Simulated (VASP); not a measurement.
ScCuS2 (space group P3m1): computed properties

Level of theory: r2SCAN meta-GGA, VASP's PBE PAW potentials (set 64) (plane waves; VASP).

| Property | Result |
|---|---|
| space group | P3m1 (156) |
| cell | a = 3.738 Å, b = 3.738 Å, c = 5.988 Å, α = 90.00°, β = 90.00°, γ = 120.00° |
| volume per atom | 18.11 Å³/atom |
| band gap (over mesh and band path) | 1.11 eV |
| smallest direct gap (over mesh and band path) | 1.76 eV |
| band-edge character | indirect, Γ to L |
| density | 3.96 g/cm³ |

```yaml
crystal:
  lattice:
    - [3.73776, 0.00000, 0.00000]
    - [-1.86888, 3.23699, 0.00000]
    - [0.00000, 0.00000, 5.98763]
  atoms:
    - { symbol: Sc, position: [0.00000, 0.00000, 0.00249] }
    - { symbol: Cu, position: [0.33333, 0.66667, 0.40076] }
    - { symbol: S, position: [0.66667, 0.33333, 0.26177] }
    - { symbol: S, position: [0.33333, 0.66667, 0.77777] }
```

The structure comes from a computed database's ScCuS2 entry (P3m1); how it stands against other phases isn't given here. It was relaxed first. Symmetry was kept, so distortions that lower it aren't found.
